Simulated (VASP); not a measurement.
Output of a VASP run:

### OSZICAR
```
       N       E                     dE             d eps       ncg     rms          rms(c)
DAV:   1     0.435520613871E+01    0.43552E+01   -0.38363E+03  1176   0.860E+02
DAV:   2    -0.183566130443E+02   -0.22712E+02   -0.21420E+02  1640   0.117E+02
DAV:   3    -0.186397402410E+02   -0.28313E+00   -0.28314E+00  1456   0.156E+01
DAV:   4    -0.186405456779E+02   -0.80544E-03   -0.80544E-03  1784   0.731E-01
DAV:   5    -0.186405464805E+02   -0.80255E-06   -0.80225E-06  1536   0.146E-02    0.513E+00
DAV:   6    -0.174128332522E+02    0.12277E+01   -0.27304E+00  1272   0.947E+00    0.241E+00
DAV:   7    -0.172311112421E+02    0.18172E+00   -0.96917E-01  1480   0.564E+00    0.823E-01
DAV:   8    -0.172292302769E+02    0.18810E-02   -0.22285E-02  1216   0.145E+00    0.199E-01
DAV:   9    -0.172285338246E+02    0.69645E-03   -0.46728E-03  1376   0.397E-01    0.631E-02
DAV:  10    -0.172285283827E+02    0.54419E-05   -0.93916E-05  1440   0.901E-02    0.260E-02
DAV:  11    -0.172285285816E+02   -0.19890E-06   -0.78452E-06  1640   0.221E-02
   1 F= -.17228529E+02 E0= -.17228248E+02  d E =-.840286E-03
```

### OUTCAR
```
------------------------ aborting loop because EDIFF is reached ----------------------------------------
  FORCE on cell =-STRESS in cart. coord.  units (eV):
  Direction    XX          YY          ZZ          XY          YZ          ZX
  --------------------------------------------------------------------------------------
  Total       -2.2736917     -2.2736913     -0.5157511     -0.0000000      0.0000000      0.0000000
  in kB     -134.2024507   -134.2024310    -30.4417097     -0.0000000      0.0000000      0.0000000
  external PRESSURE =     -99.6155304 kB  Pullay stress =       0.0000000 kB
  volume of cell :       27.14
      direct lattice vectors                 reciprocal lattice vectors
     1.535100000 -2.658871000  0.000000000     0.325711680 -0.188049740  0.000000000
     1.535100000  2.658871000  0.000000000     0.325711680  0.188049740  0.000000000
     0.000000000  0.000000000  3.325200000     0.000000000  0.000000000  0.300733790
 POSITION                                       TOTAL-FORCE (eV/Angst)
 -----------------------------------------------------------------------------------
      0.00000      0.00000      0.00000        -0.000000      0.000000      0.000000
      1.53510      0.88629      1.66260         0.000000      0.000000      0.000000
      1.53510     -0.88629      1.66260        -0.000000      0.000000      0.000000
 -----------------------------------------------------------------------------------
    total drift:                                0.000000     -0.000000      0.000000
  FREE ENERGIE OF THE ION-ELECTRON SYSTEM (eV)
  ---------------------------------------------------
  free  energy   TOTEN  =       -17.2285285816 eV

  energy  without entropy=      -17.2276882960  energy(sigma->0) =      -17.22824849
```
(Selected blocks of OUTCAR.)

File POSCAR:
```
AlB2
1
    1.5351000000    -2.6588710000     0.0000000000
    1.5351000000     2.6588710000     0.0000000000
    0.0000000000     0.0000000000     3.3252000000
Al B
1 2
Direct
  0.0000000000   0.0000000000   0.0000000000
  0.3333330000   0.6666670000   0.5000000000
  0.6666670000   0.3333330000   0.5000000000
```

Question: Write an INCAR and KPOINTS that could have produced this output.

Answer: This is not unique; one that fits is the input of the run itself, PBE GGA, plane waves, VASP's PBE PAW potentials (set 64).

File KPOINTS:
```
Automatic mesh
0
Gamma
10 10 8
0 0 0
```

INCAR:
```
SYSTEM=AlB2
PREC=Accurate; ENCUT=520; LREAL=F
LASPH=T
EDIFF=1E-6; NELM=100; ALGO=Normal
ISMEAR=1; SIGMA=0.1
GGA=PE
ISIF=2
LWAVE=F; LCHARG=F
```

POTCAR, in this order: Al B (PBE.64 set). Program: vasp_std.

The compound is AlB2 in the AlB2 type structure. The cell was not relaxed at this level. The electron count is odd and the run is not spin-polarised, which forces a metal.
